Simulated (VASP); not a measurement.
Level of theory: PBE GGA, VASP's PBE PAW potentials (set 64) (plane waves; VASP).

The input files of a VASP run:

**KPOINTS**
```
Automatic mesh
0
Gamma
9 6 1
0 0 0
```

File POSCAR:
```
ZrN(110) slab
1
    3.2496309098     0.0000000000     0.0000000000
    0.0000000000     4.5956721874    -0.0000000000
   -0.0000000000    -0.0000000000    31.2994826738
Zr N
10 10
Direct
  0.0000000000   0.0000000000   0.2701507042
  0.5000000000   0.5000000000   0.3149045164
  0.0000000000   0.0000000000   0.3691429765
  0.5000000000   0.5000000000   0.4226467849
  0.0000000000   0.0000000000   0.4746888592
  0.5000000000   0.5000000000   0.5253111408
  0.0000000000   0.0000000000   0.5773532151
  0.5000000000   0.5000000000   0.6308570235
  0.0000000000   0.0000000000   0.6850954836
  0.5000000000   0.5000000000   0.7298492958
  0.5000000000   0.0000000000   0.3165325509
  0.0000000000   0.5000000000   0.2685278640
  0.5000000000   0.0000000000   0.4219943443
  0.0000000000   0.5000000000   0.3702330824
  0.5000000000   0.0000000000   0.5262810681
  0.0000000000   0.5000000000   0.4737189319
  0.5000000000   0.0000000000   0.6297669176
  0.0000000000   0.5000000000   0.5780056557
  0.5000000000   0.0000000000   0.7314721360
  0.0000000000   0.5000000000   0.6834674491
```

**INCAR**
```
ALGO=Normal
DIPOL=0.5 0.5 0.5
EDIFF=1E-5
EDIFFG=-0.03
ENCUT=450
GGA=PE
IBRION=2
IDIPOL=3
ISIF=2
ISMEAR=1
LASPH=.True.
LCHARG=.False.
LDIPOL=.True.
LMAXMIX=4
LREAL=Auto
LWAVE=.True.
NELM=100
NELMIN=4
NSW=120
PREC=Normal
SIGMA=0.1
SYSTEM=ZrN(110) slab
```

POTCAR, in this order: Zr_sv N (PBE.64 set). Program: vasp_std.

What VASP printed:

### OSZICAR
```
...
DAV:  14    -0.198952418160E+03    0.62576E-01   -0.25740E-01  5320   0.163E+00    0.473E-01
DAV:  15    -0.198950605607E+03    0.18126E-02   -0.45781E-02  5072   0.802E-01    0.252E-01
DAV:  16    -0.198950910992E+03   -0.30538E-03   -0.73823E-03  5672   0.328E-01    0.216E-01
DAV:  17    -0.198950164861E+03    0.74613E-03   -0.13681E-02  5120   0.299E-01    0.134E-01
DAV:  18    -0.198950821222E+03   -0.65636E-03   -0.24617E-03  4800   0.137E-01    0.467E-02
DAV:  19    -0.198951533815E+03   -0.71259E-03   -0.54852E-04  4936   0.577E-02    0.311E-02
DAV:  20    -0.198952269370E+03   -0.73556E-03   -0.27330E-04  4624   0.422E-02    0.204E-02
DAV:  21    -0.198952590377E+03   -0.32101E-03   -0.10379E-04  3864   0.294E-02    0.130E-02
DAV:  22    -0.198952714224E+03   -0.12385E-03   -0.24671E-05  3184   0.155E-02    0.854E-03
DAV:  23    -0.198952774203E+03   -0.59979E-04   -0.23182E-05  3232   0.113E-02    0.444E-03
DAV:  24    -0.198952806686E+03   -0.32483E-04   -0.66786E-06  3128   0.766E-03    0.268E-03
DAV:  25    -0.198952822705E+03   -0.16019E-04   -0.37953E-06  2976   0.443E-03    0.230E-03
DAV:  26    -0.198952851207E+03   -0.28503E-04   -0.19988E-06  3024   0.402E-03    0.157E-03
DAV:  27    -0.198952870050E+03   -0.18843E-04   -0.16498E-06  2968   0.237E-03    0.135E-03
DAV:  28    -0.198952882516E+03   -0.12466E-04   -0.65250E-07  2800   0.169E-03    0.896E-04
DAV:  29    -0.198952892011E+03   -0.94952E-05   -0.59618E-07  2808   0.180E-03
   1 F= -.19895289E+03 E0= -.19895326E+03  d E =-.198953E+03
       N       E                     dE             d eps       ncg     rms          rms(c)
DAV:   1    -0.198954388071E+03   -0.15056E-02   -0.63744E-01  4224   0.311E+00    0.247E-01
DAV:   2    -0.198955299554E+03   -0.91148E-03   -0.11507E-02  5152   0.428E-01    0.136E-01
DAV:   3    -0.198955339132E+03   -0.39578E-04   -0.12959E-03  5554   0.134E-01    0.615E-02
DAV:   4    -0.198955692013E+03   -0.35288E-03   -0.33697E-03  5474   0.241E-01    0.712E-02
DAV:   5    -0.198955248521E+03    0.44349E-03   -0.18410E-03  4856   0.181E-01    0.169E-02
DAV:   6    -0.198955253282E+03   -0.47609E-05   -0.80765E-05  4408   0.287E-02
   2 F= -.19895525E+03 E0= -.19895571E+03  d E =-.236127E-02
       N       E                     dE             d eps       ncg     rms          rms(c)
DAV:   1    -0.198955297760E+03   -0.49240E-04   -0.81429E-01  4152   0.351E+00    0.281E-01
DAV:   2    -0.198956471377E+03   -0.11736E-02   -0.14692E-02  5160   0.483E-01    0.154E-01
DAV:   3    -0.198956531272E+03   -0.59895E-04   -0.16699E-03  5610   0.151E-01    0.704E-02
DAV:   4    -0.198956978983E+03   -0.44771E-03   -0.43374E-03  5498   0.271E-01    0.812E-02
DAV:   5    -0.198956412583E+03    0.56640E-03   -0.21683E-03  5032   0.207E-01    0.193E-02
DAV:   6    -0.198956418034E+03   -0.54513E-05   -0.10193E-04  4416   0.322E-02    0.117E-02
DAV:   7    -0.198956416284E+03    0.17500E-05   -0.76889E-06  2880   0.133E-02
   3 F= -.19895642E+03 E0= -.19895698E+03  d E =-.352427E-02
       N       E                     dE             d eps       ncg     rms          rms(c)
DAV:   1    -0.198956397039E+03    0.20995E-04   -0.38992E-02  4224   0.768E-01    0.614E-02
DAV:   2    -0.198956452530E+03   -0.55491E-04   -0.72444E-04  5128   0.108E-01    0.341E-02
DAV:   3    -0.198956452892E+03   -0.36179E-06   -0.62165E-05  4216   0.299E-02    0.147E-02
DAV:   4    -0.198956467232E+03   -0.14340E-04   -0.11881E-04  3770   0.452E-02    0.138E-02
DAV:   5    -0.198956450434E+03    0.16798E-04   -0.83317E-05  3384   0.391E-02    0.438E-03
DAV:   6    -0.198956450536E+03   -0.10241E-06   -0.48448E-06  2764   0.851E-03
   4 F= -.19895645E+03 E0= -.19895704E+03  d E =-.355852E-02
       N       E                     dE             d eps       ncg     rms          rms(c)
DAV:   1    -0.198956431157E+03    0.19276E-04   -0.66420E-01  4092   0.332E+00    0.197E-01
DAV:   2    -0.198957641989E+03   -0.12108E-02   -0.14017E-02  4484   0.484E-01    0.123E-01
DAV:   3    -0.198957845066E+03   -0.20308E-03   -0.20543E-03  5746   0.189E-01    0.892E-02
DAV:   4    -0.198957920008E+03   -0.74941E-04   -0.36636E-03  5538   0.253E-01    0.727E-02
DAV:   5    -0.198957629097E+03    0.29091E-03   -0.11200E-03  5128   0.148E-01    0.146E-02
DAV:   6    -0.198957631032E+03   -0.19345E-05   -0.70307E-05  4448   0.352E-02
   5 F= -.19895763E+03 E0= -.19895844E+03  d E =-.118050E-02
       N       E                     dE             d eps       ncg     rms          rms(c)
DAV:   1    -0.198957348950E+03    0.28015E-03   -0.29584E-01  4104   0.222E+00    0.133E-01
DAV:   2    -0.198957890798E+03   -0.54185E-03   -0.62270E-03  4536   0.323E-01    0.822E-02
DAV:   3    -0.198958013992E+03   -0.12319E-03   -0.10691E-03  5666   0.140E-01    0.620E-02
DAV:   4    -0.198957989964E+03    0.24028E-04   -0.16770E-03  5266   0.173E-01    0.462E-02
DAV:   5    -0.198957887104E+03    0.10286E-03   -0.39302E-04  4408   0.885E-02    0.963E-03
DAV:   6    -0.198957888081E+03   -0.97704E-06   -0.28597E-05  3720   0.226E-02
   6 F= -.19895789E+03 E0= -.19895884E+03  d E =-.143754E-02
       N       E                     dE             d eps       ncg     rms          rms(c)
DAV:   1    -0.198958131464E+03   -0.24436E-03   -0.69053E-01  4104   0.328E+00    0.144E-01
DAV:   2    -0.198959256645E+03   -0.11252E-02   -0.12257E-02  4776   0.451E-01    0.903E-02
DAV:   3    -0.198959497881E+03   -0.24124E-03   -0.51491E-03  5610   0.286E-01    0.824E-02
DAV:   4    -0.198959083370E+03    0.41451E-03   -0.20678E-03  5824   0.202E-01    0.373E-02
DAV:   5    -0.198959072559E+03    0.10811E-04   -0.17511E-04  4210   0.518E-02    0.139E-02
DAV:   6    -0.198959074608E+03   -0.20490E-05   -0.33720E-05  3872   0.205E-02
   7 F= -.19895907E+03 E0= -.19896003E+03  d E =-.118653E-02
       N       E                     dE             d eps       ncg     rms          rms(c)
DAV:   1    -0.198956801385E+03    0.22712E-02   -0.24555E+00  4092   0.618E+00    0.273E-01
DAV:   2    -0.198960789945E+03   -0.39886E-02   -0.43345E-02  4776   0.851E-01    0.170E-01
DAV:   3    -0.198961699933E+03   -0.90999E-03   -0.18605E-02  5618   0.548E-01    0.158E-01
DAV:   4    -0.198960184375E+03    0.15156E-02   -0.74894E-03  6208   0.382E-01    0.702E-02
DAV:   5    -0.198960144701E+03    0.39674E-04   -0.64002E-04  4796   0.977E-02    0.268E-02
DAV:   6    -0.198960151927E+03   -0.72263E-05   -0.12205E-04  4688   0.353E-02    0.167E-02
DAV:   7    -0.198960151050E+03    0.87697E-06   -0.15504E-05  3122   0.177E-02
   8 F= -.19896015E+03 E0= -.19896112E+03  d E =-.226297E-02
       N       E                     dE             d eps       ncg     rms          rms(c)
DAV:   1    -0.198959233689E+03    0.91824E-03   -0.92613E-01  4092   0.390E+00    0.242E-01
DAV:   2    -0.198960879736E+03   -0.16460E-02   -0.18431E-02  4874   0.557E-01    0.151E-01
DAV:   3    -0.198961792383E+03   -0.91265E-03   -0.83249E-03  5930   0.349E-01    0.138E-01
DAV:   4    -0.198960878444E+03    0.91394E-03   -0.65084E-03  6176   0.372E-01    0.579E-02
DAV:   5    -0.198960740182E+03    0.13826E-03   -0.69950E-04  5004   0.113E-01    0.226E-02
DAV:   6    -0.198960744330E+03   -0.41481E-05   -0.86811E-05  4320   0.341E-02
   9 F= -.19896074E+03 E0= -.19896161E+03  d E =-.593280E-03
       N       E                     dE             d eps       ncg     rms          rms(c)
DAV:   1    -0.198960740119E+03    0.62750E-07   -0.52178E-02  4104   0.927E-01    0.571E-02
DAV:   2    -0.198960829730E+03   -0.89611E-04   -0.10235E-03  4864   0.133E-01    0.363E-02
DAV:   3    -0.198960877704E+03   -0.47974E-04   -0.43949E-04  4600   0.819E-02    0.324E-02
DAV:   4    -0.198960828265E+03    0.49440E-04   -0.40586E-04  4416   0.889E-02    0.135E-02
DAV:   5    -0.198960820248E+03    0.80168E-05   -0.39187E-05  3210   0.283E-02
  10 F= -.19896082E+03 E0= -.19896172E+03  d E =-.669198E-03
```

### OUTCAR
```
------------------------ aborting loop because EDIFF is reached ----------------------------------------
  FORCE on cell =-STRESS in cart. coord.  units (eV):
  Direction    XX          YY          ZZ          XY          YZ          ZX
  --------------------------------------------------------------------------------------
  Total        3.1141376     -9.7617163     -1.5666177      0.0000000      0.0000000      0.0000000
  in kB       10.6740231    -33.4592748     -5.3697414      0.0000000      0.0000000      0.0000000
  external PRESSURE =      -9.3849977 kB  Pullay stress =       0.0000000 kB
  volume of cell :      467.43
      direct lattice vectors                 reciprocal lattice vectors
     3.249630910  0.000000000  0.000000000     0.307727255  0.000000000  0.000000000
     0.000000000  4.595672187  0.000000000     0.000000000  0.217596025  0.000000000
     0.000000000  0.000000000 31.299482674     0.000000000  0.000000000  0.031949410
 POSITION                                       TOTAL-FORCE (eV/Angst)
 -----------------------------------------------------------------------------------
      0.00000      0.00000      8.48203         0.000000      0.000000      0.022084
      1.62482      2.29784      9.87892         0.000000      0.000000     -0.009868
      0.00000      0.00000     11.56599         0.000000      0.000000     -0.006695
      1.62482      2.29784     13.22913         0.000000      0.000000      0.014474
      0.00000      0.00000     14.85976         0.000000      0.000000     -0.003790
      1.62482      2.29784     16.43972         0.000000      0.000000      0.003790
      0.00000      0.00000     18.07035         0.000000      0.000000     -0.014474
      1.62482      2.29784     19.73349         0.000000      0.000000      0.006695
      0.00000      0.00000     21.42057         0.000000      0.000000      0.009868
      1.62482      2.29784     22.81746         0.000000      0.000000     -0.022084
      1.62482      0.00000      9.93307         0.000000      0.000000     -0.010666
      0.00000      2.29784      8.42459         0.000000      0.000000     -0.002480
      1.62482      0.00000     13.20901         0.000000      0.000000      0.007657
      0.00000      2.29784     11.60019         0.000000      0.000000      0.013300
      1.62482      0.00000     16.48053         0.000000      0.000000     -0.007950
      0.00000      2.29784     14.81895         0.000000      0.000000      0.007950
      1.62482      0.00000     19.69929         0.000000      0.000000     -0.013300
      0.00000      2.29784     18.09047         0.000000      0.000000     -0.007657
      1.62482      0.00000     22.87490         0.000000      0.000000      0.002480
      0.00000      2.29784     21.36642         0.000000      0.000000      0.010666
 -----------------------------------------------------------------------------------
    total drift:                                0.000000      0.000000      0.000000
  FREE ENERGIE OF THE ION-ELECTRON SYSTEM (eV)
  ---------------------------------------------------
  free  energy   TOTEN  =      -198.9608202477 eV

  energy  without entropy=     -198.9635075601  energy(sigma->0) =     -198.96171602

 reached required accuracy - stopping structural energy minimisation
```
(Selected blocks of OUTCAR.)

### CONTCAR
```
ZrN(110) slab
   1.00000000000000
     3.2496309098000000    0.0000000000000000    0.0000000000000000
     0.0000000000000000    4.5956721873999999    0.0000000000000000
     0.0000000000000000    0.0000000000000000   31.2994826738000000
  Zr              N
    10    10
Direct
     0.0000000000000000    0.0000000000000000    0.2709957453709514
     0.5000000000000000    0.5000000000000000    0.3156255112488567
     0.0000000000000000    0.0000000000000000    0.3695265695880112
     0.5000000000000000    0.5000000000000000    0.4226629953915226
     0.0000000000000000    0.0000000000000000    0.4747606480192930
     0.5000000000000000    0.5000000000000000    0.5252393519807071
     0.0000000000000000    0.0000000000000000    0.5773370046084775
     0.5000000000000000    0.5000000000000000    0.6304734304119889
     0.0000000000000000    0.0000000000000000    0.6843744887511432
     0.5000000000000000    0.5000000000000000    0.7290042546290484
     0.5000000000000000    0.0000000000000000    0.3173555904987447
     0.0000000000000000    0.5000000000000000    0.2691605376881362
     0.5000000000000000    0.0000000000000000    0.4220200926545220
     0.0000000000000000    0.5000000000000000    0.3706193072364176
     0.5000000000000000    0.0000000000000000    0.5265433079770255
     0.0000000000000000    0.5000000000000000    0.4734566920229745
     0.5000000000000000    0.0000000000000000    0.6293806927635824
     0.0000000000000000    0.5000000000000000    0.5779799073454778
     0.5000000000000000    0.0000000000000000    0.7308394623118638
     0.0000000000000000    0.5000000000000000    0.6826444095012554
```

At this cut-off the stress carries a Pulay error, which pulls relaxed volumes low.

The cell is a thin slab with vacuum, built from ZrN (rock salt): (110) face.
